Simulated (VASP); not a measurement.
Energy against volume of ZrN (rock salt). All values below come from PBEsol GGA, VASP's PBE PAW potentials (set 64) (plane waves; VASP). Run with 520 eV cut-off, 14×14×14 Γ-centred mesh, first-order Methfessel-Paxton smearing of 0.10 eV, potentials Zr_sv N.

```csv
V (Å³/atom),E (eV/atom)
11.452,-10.76360
11.807,-10.77356
12.161,-10.76560
12.515,-10.74238
```

Fit these four points and predict the energy of the run at 11.098 Å³/atom.

A cubic in V^(−2/3), the third-order Birch-Murnaghan form, passes through the four points with V0 = 11.82 Å³/atom and B0 = 268 GPa, and gives -10.7327 eV/atom there. The run gave -10.7327 eV/atom, +0.1 meV/atom from the fit; all five points give B0 = 268 GPa.

The compound is ZrN in the rock salt structure. It was relaxed first.
